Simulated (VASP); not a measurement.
The cell holds one MgTe (zinc blende) (110) slab, with vacuum along c, ions free to move until forces fall under 0.03 eV/Å, no reconstruction beyond this cell, dipole correction on. Ionisation potential and electron affinity count from the cell's own band edges, surface states included.

```
MgTe
1.0
    6.50787     0.00000     0.00000
    0.00000     4.60176     0.00000
    0.00000     0.00000    24.40883
Mg Te
4 4
Direct
  0.94901   0.00000   0.61699
  0.52492   0.50000   0.55345
  0.02492   0.00000   0.44655
  0.44901   0.50000   0.38301
  0.27327   0.00000   0.54335
  0.75281   0.50000   0.64942
  0.25281   0.00000   0.35058
  0.77327   0.50000   0.45665
```

The numbers are results of PBE GGA, VASP's PBE PAW potentials (set 64) (plane waves; VASP), not measurements. Run with 400 eV cut-off, 3×5×1 Γ-centred mesh, Gaussian smearing of 0.050 eV, potentials Mg Te.

Slab and bulk use different k-meshes, so the surface energy is good to a few per cent at best. Unless said otherwise, spin-orbit coupling is left out, though it shifts the bands of the heavy elements here.

The surface energy is 0.31 J/m². The ionisation potential is 5.85 eV. The electron affinity comes out as 3.30 eV and the band gap (on the k-mesh) is 2.55 eV.

The cell is a thin slab with vacuum, built from MgTe (zinc blende, whereas wurtzite is the usual form): (110) face.
